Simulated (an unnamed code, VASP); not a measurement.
# Cross-check of Ni3C (graphene on Ni(111)) between VASP and the unnamed code, part 2 of 2

Wanted: the spread between two codes on one cell, functional and k mesh. The structure shown is the start of the unnamed-code relaxation below; VASP solves that cell, so the two are compared at the walk's first step.

VASP 6.6.1 and the unnamed code.

So far: Set-up; the unnamed code: relaxation, PBE with D3(BJ).

### Step 3. VASP: single point, PBE with D3(BJ), start cell

Level of this step: PBE with D3(BJ), spin-polarised from a ferromagnetic start; plane waves and PAW (Ni, C) (VASP).

The same cell, functional, mesh and smearing now go to VASP, with its own data sets.

Lines of VASP's logs that name or quote its potential files are left out.

Contents of INCAR:

```
SYSTEM = Ni3C
PREC = Accurate
ENCUT = 520
EDIFF = 1E-06
NELM = 200
ISMEAR = 1
SIGMA = 0.1
LREAL = .FALSE.
ALGO = Normal
GGA = PE
IVDW = 12
NBANDS = 49
ISPIN = 2
MAGMOM = 0.73 0.72 0.68 0.68 0.72 0.71 -0 0
LASPH = .TRUE.
LMAXMIX = 4
LORBIT = 11
LWAVE = .FALSE.
LCHARG = .FALSE.
ISIF = 2
LDIPOL = .TRUE.
IDIPOL = 3
DIPOL = 0.5 0.5 0.516
LVHAR = .TRUE.
GGA_COMPAT = .FALSE.
NELMDL = -8
KPAR = 2
```

Contents of POSCAR:

```
Ni3C
1.0
    2.4890158698      0.0000000000      0.0000000000
   -1.2445079349      2.1555509736      0.0000000000
    0.0000000000      0.0000000000     31.3613647377
Ni C
6 2
Direct
    0.3333333374      0.6666666748      0.2869773071
    0.6666666949      0.3333333374      0.3517791108
    0.0000000000      0.0000000000      0.4165809144
    0.3333333374      0.6666666748      0.4813827181
    0.6666666949      0.3333333374      0.5461845217
    0.0000000000      0.0000000000      0.6109863254
    0.6666666949      0.3333333374      0.7130227012
    0.3333333374      0.6666666748      0.7130227012
```

Contents of KPOINTS:

```
Automatic mesh
0
Gamma
18 18 1
0 0 0
```

Potentials, in the order of the species: Ni and C (PBE family, release 64).

Launch:

```console
$ mpirun -np 2 vasp_std
```

Numbers of over 12 decimals in the logs are rounded to 6 here.

What it wrote:

```text
[banner, memory and clock lines left out]
running    2 mpi-ranks, on    1 nodes
 distrk:  each k-point on    1 cores,    2 groups
 distr:  one band on    1 cores,    1 groups

 POSCAR found type information on POSCAR NiC
 POSCAR found :  2 types and       8 ions
 LDA part: xc-table for (Slater+PW92), standard interpolation
 POSCAR, INCAR and KPOINTS ok, starting setup
 FFT: planning ... GRIDC
 FFT: planning ... GRID_SOFT
 FFT: planning ... GRID
 WAVECAR not read
 entering main loop
       N       E                     dE             d eps       ncg     rms          rms(c)
DAV:   1     0.549433646599E+03    0.54943E+03   -0.30123E+04  7268   0.157E+03
DAV:   2     0.719868757487E+01   -0.54223E+03   -0.50142E+03  7519   0.352E+02
DAV:   3    -0.550774904099E+02   -0.62276E+02   -0.57816E+02  8583   0.145E+02
DAV:   4    -0.578416954610E+02   -0.27642E+01   -0.27153E+01  8325   0.283E+01
DAV:   5    -0.579248638521E+02   -0.83168E-01   -0.82962E-01  9863   0.399E+00
DAV:   6    -0.579286401525E+02   -0.37763E-02   -0.37723E-02  9836   0.749E-01
DAV:   7    -0.579287986685E+02   -0.15852E-03   -0.15850E-03 10553   0.127E-01
DAV:   8    -0.579288012077E+02   -0.25392E-05   -0.25390E-05  8471   0.173E-02    0.269E+01
DAV:   9    -0.151300376619E+03   -0.93372E+02   -0.40750E+02 12426   0.271E+02    0.706E+01
DAV:  10    -0.796274339690E+02    0.71673E+02   -0.61217E+02 12743   0.155E+02    0.554E+01
DAV:  11    -0.706010681233E+02    0.90264E+01   -0.15648E+02  9879   0.960E+01    0.501E+01
DAV:  12    -0.664015155321E+02    0.41996E+01   -0.10788E+02  9317   0.878E+01    0.481E+01
DAV:  13    -0.627897216787E+02    0.36118E+01   -0.15298E+02  8975   0.625E+01    0.390E+01
DAV:  14    -0.588521129403E+02    0.39376E+01   -0.54915E+01  8763   0.772E+01    0.361E+01
[...]
DAV:  70    -0.499286457199E+02   -0.20634E-04   -0.21409E-07  4925   0.347E-03    0.623E-03
DAV:  71    -0.499286614081E+02   -0.15688E-04   -0.16261E-07  5005   0.299E-03    0.502E-03
DAV:  72    -0.499286779170E+02   -0.16509E-04   -0.17748E-07  5174   0.334E-03    0.376E-03
DAV:  73    -0.499286821740E+02   -0.42569E-05   -0.59042E-08  4866   0.141E-03    0.326E-03
DAV:  74    -0.499286873774E+02   -0.52034E-05   -0.48139E-08  4960   0.139E-03    0.196E-03
DAV:  75    -0.499286915317E+02   -0.41544E-05   -0.32293E-08  4966   0.993E-04    0.103E-03
DAV:  76    -0.499286936117E+02   -0.20799E-05   -0.18482E-08  4803   0.778E-04    0.218E-04
DAV:  77    -0.499286944244E+02   -0.81268E-06   -0.40537E-09  4729   0.462E-04
   1 F= -.52576087E+02 E0= -.52576123E+02  d E =0.107583E-03  mag=     3.9727
```

OUTCAR, selected parts (step 3):

```text
ion  position               nearest neighbor table
   1  0.333  0.667  0.287-   2 2.49   2 2.49   2 2.49
   2  0.667  0.333  0.352-   3 2.49   1 2.49   3 2.49   1 2.49   3 2.49   1 2.49
   3  0.000  0.000  0.417-   2 2.49   2 2.49   4 2.49   4 2.49   4 2.49   2 2.49
   4  0.333  0.667  0.481-   5 2.49   5 2.49   3 2.49   3 2.49   3 2.49   5 2.49
   5  0.667  0.333  0.546-   4 2.49   6 2.49   4 2.49   6 2.49   4 2.49   6 2.49
   6  0.000  0.000  0.611-   5 2.49   5 2.49   5 2.49
   7  0.667  0.333  0.713-   8 1.44   8 1.44   8 1.44
   8  0.333  0.667  0.713-   7 1.44   7 1.44   7 1.44

  LATTYP: Found a hexagonal cell.
 ALAT       =     2.4890158698
 C/A-ratio  =    12.5999054961

 Subroutine GETGRP returns: Found  6 space group operations
 (whereof  6 operations were pure point group operations)

The static configuration has the point symmetry C_3v.

 Found     37 irreducible k-points:

   k-points           NKPTS =     37   k-points in BZ     NKDIM =     37   number of bands    NBANDS=     49

   dimension x,y,z NGX =    20 NGY =   20 NGZ =  240
   dimension x,y,z NGXF=    40 NGYF=   40 NGZF=  480

   ENCUT  =  520.0 eV  38.22 Ry    6.18 a.u.   4.63  4.63 58.31*2*pi/ulx,y,z

   NELECT =      68.0000    total number of electrons

 k-points in reciprocal lattice and weights: Automatic mesh
   0.00000000  0.00000000  0.00000000       0.003
   0.05555556 -0.00000000  0.00000000       0.019
   0.11111111 -0.00000000  0.00000000       0.019
   0.16666667  0.00000000  0.00000000       0.019
   0.22222222 -0.00000000  0.00000000       0.019
   0.27777778 -0.00000000  0.00000000       0.019
   0.33333333 -0.00000000  0.00000000       0.019
   0.38888889 -0.00000000  0.00000000       0.019
   0.44444444 -0.00000000  0.00000000       0.019
[...]
0.33333333  0.27777778  0.00000000       0.037
   0.33333333  0.33333333  0.00000000       0.006

 dipolmoment           0.000000      0.000000     -0.021007 electrons x Angstroem

 average (electrostatic) potential at core
       1 -89.3520       2 -89.6136       3 -89.6053       4 -89.6054       5 -89.6102
       6 -89.3344       7 -53.7461       8 -53.7470

 E-fermi :   1.8047

 spin component 1
 k-point     1 :       0.0000    0.0000    0.0000
  band No.  band energies     occupation
    ...
     36       1.0900      1.00000
     37       1.0900      1.00000
     38       1.1613      1.00000
     39       1.1613      1.00000
     40       1.5831      1.00375
     41       2.0872     -0.00024
     42       5.6160      0.00000
     43       6.5282      0.00000
     44       6.8800      0.00000
     45       7.7587      0.00000
    ...

 k-point     2 :       0.0556   -0.0000    0.0000
  band No.  band energies     occupation
    ...
     35       0.8841      1.00000
     36       0.8917      1.00000
     37       1.0904      1.00000
     38       1.1227      1.00000
     39       1.1634      1.00000
     40       1.9575     -0.02636
     41       2.4818     -0.00000
     42       5.7132      0.00000
     43       6.6242      0.00000
     44       6.9778      0.00000
    ...

 k-point     3 :       0.1111   -0.0000    0.0000
  band No.  band energies     occupation
    ...
     35       0.8882      1.00000
     36       0.8960      1.00000
     37       1.0912      1.00000
     38       1.1694      1.00000
     39       1.5146      1.00016
     40       2.5699     -0.00000
     41       3.2444     -0.00000
     42       6.0046      0.00000
     43       6.9106      0.00000
     44       7.2709      0.00000
    ...

 k-point     4 :       0.1667    0.0000    0.0000
  band No.  band energies     occupation
    ...
     34       0.6869      1.00000
     35       0.8918      1.00000
     36       1.0916      1.00000
     37       1.1226      1.00000
     38       1.1780      1.00000
     39       1.9818     -0.01556
     40       3.2622     -0.00000
     41       4.1543      0.00000
     42       6.4881      0.00000
     43       7.3826      0.00000
    ...

 k-point     5 :       0.2222   -0.0000    0.0000
  band No.  band energies     occupation
    ...
     34       0.7246      1.00000
     35       0.8977      1.00000
     36       1.0912      1.00000
     37       1.1875      1.00000
     38       1.3979      1.00000
     39       2.5023     -0.00000
     40       4.0173      0.00000
     41       5.1689      0.00000
     42       7.1587      0.00000
     43       8.0297      0.00000
    ...

 k-point     6 :       0.2778   -0.0000    0.0000
  band No.  band energies     occupation
    ...
     34       0.8620      1.00000
     35       0.9255      1.00000
     36       1.0921      1.00000
     37       1.1965      1.00000
     38       1.7330      0.96572
     39       3.0949     -0.00000
     40       4.8296      0.00000
     41       6.2675      0.00000
     42       7.8864      0.00000
     43       8.1720      0.00000
    ...

 Edisp (eV)   -2.64739

  Total      -4.96460    -4.96460    -2.45318     0.00000     0.00000     0.00000
  in kB     -47.27309   -47.27309   -23.35924     0.00000     0.00000     0.00000
  external pressure =      -39.30 kB  Pullay stress =        0.00 kB

  energy-cutoff  :      520.00
  volume of cell :      168.26
      direct lattice vectors                 reciprocal lattice vectors
     2.489015870  0.000000000  0.000000000     0.401765217  0.231959256  0.000000000
    -1.244507935  2.155550974  0.000000000     0.000000000  0.463918512  0.000000000
     0.000000000  0.000000000 31.361364738     0.000000000  0.000000000  0.031886367

 POSITION                                       TOTAL-FORCE (eV/Angst)
 -----------------------------------------------------------------------------------
      0.00000      1.43703      9.00000        -0.000000      0.000000      0.251896
      1.24451      0.71852     11.03227        -0.000000     -0.000000     -0.010638
      0.00000      0.00000     13.06455        -0.000000     -0.000000     -0.013166
      0.00000      1.43703     15.09682        -0.000000      0.000000      0.024888
      1.24451      0.71852     17.12909        -0.000000     -0.000000      0.010297
      0.00000      0.00000     19.16137        -0.000000     -0.000000     -0.291249
      1.24451      0.71852     22.36136         0.000000     -0.000000      0.013525
      0.00000      1.43703     22.36136        -0.000000     -0.000000      0.014448
 -----------------------------------------------------------------------------------
    total drift:                               -0.000011     -0.000005      0.000055

  FREE ENERGIE OF THE ION-ELECTRON SYSTEM (eV)
  ---------------------------------------------------
  free  energy   TOTEN  =       -52.5760870727 eV

  energy  without entropy=      -52.5761946559  energy(sigma->0) =      -52.57612293

 vacuum level on the upper side and lower side of the slab         6.136         6.845

 total charge
# of ion       s       p       d       tot
------------------------------------------
    1        0.489   0.380   8.301   9.170
    2        0.492   0.493   8.312   9.297
    3        0.497   0.497   8.311   9.306
    4        0.497   0.497   8.311   9.306
    5        0.492   0.493   8.312   9.296
    6        0.489   0.380   8.313   9.183
    7        0.857   1.757   0.000   2.614
    8        0.857   1.757   0.000   2.614
--------------------------------------------------
tot          4.670   6.255  49.860  60.785

 magnetization (x)
# of ion       s       p       d       tot
------------------------------------------
    1       -0.004  -0.022   0.728   0.702
    2       -0.007  -0.026   0.719   0.687
    3       -0.006  -0.024   0.677   0.646
    4       -0.006  -0.024   0.677   0.646
    5       -0.007  -0.025   0.721   0.689
    6       -0.004  -0.021   0.707   0.683
    7       -0.000  -0.000   0.000  -0.000
    8       -0.000   0.001   0.000   0.000
--------------------------------------------------
tot         -0.035  -0.141   4.229   4.053

[... 6 further parts left out ...]
```

### Step 4. Comparison

Known differences besides the potentials themselves: VASP starts from the moments at which the unnamed code ended; the data sets hold 116 valence electrons in the unnamed code (on its default PAW (the set named soft_2) files) and 68 in VASP; the cutoff is 420 eV in the unnamed code and 520 eV in VASP. Total energies have different zeros and are not compared.

Forces (eV/Å; atoms numbered as in POSCAR):

| atom | unnamed code x, y, z | VASP x, y, z |
| --- | --- | --- |
| Ni1 | 0.000, 0.000, 0.253 | 0.000, 0.000, 0.252 |
| Ni2 | 0.000, 0.000, -0.012 | 0.000, 0.000, -0.011 |
| Ni3 | 0.000, 0.000, -0.014 | 0.000, 0.000, -0.013 |
| Ni4 | 0.000, 0.000, 0.026 | 0.000, 0.000, 0.025 |
| Ni5 | 0.000, 0.000, 0.011 | 0.000, 0.000, 0.010 |
| Ni6 | 0.000, 0.000, -0.297 | 0.000, 0.000, -0.291 |
| C7 | 0.000, 0.000, 0.016 | 0.000, 0.000, 0.014 |
| C8 | 0.000, 0.000, 0.017 | 0.000, 0.000, 0.014 |

The forces differ by 1.5 meV/Å r.m.s., which is 1.9 % of the r.m.s. force of 0.079 eV/Å (both taken over all components). Moments aren't recorded for both runs of this pair, so they may hold unlike magnetic states. Where the cell holds vacuum, a pressure given here is an average over it and none of the material.

### Step 5. Summary of results

```json
{
  "r.m.s. force difference (single point, PBE with D3(BJ), start cell)": "1.5 meV/Å"
}
```

What this shows: The r.m.s. force difference is 1.5 meV/Å (single point, PBE with D3(BJ), start cell), within the 12 meV/Å picked in this series as the mark of a large difference. The data sets hold unlike numbers of valence electrons (116 in the unnamed code and 68 in VASP), so part of the differences may come from the potentials. How closely two codes agree says nothing of how well the functional describes the real material.

[Lines on the potential files, build, host, timing and source positions are cut from VASP's logs without a mark.]

[Logs are printed without paths, hosts, clocks, repeated set-up lines and the standing remarks that a program may print on its own settings, such as how far it seeks lower states.]

[Hosts, paths, dates, database ids (printed as entryN), source tags and the programs' standing remarks are cut or masked in the printed files.]

[VASP runs that did not converge can be left out without a line of their own.]
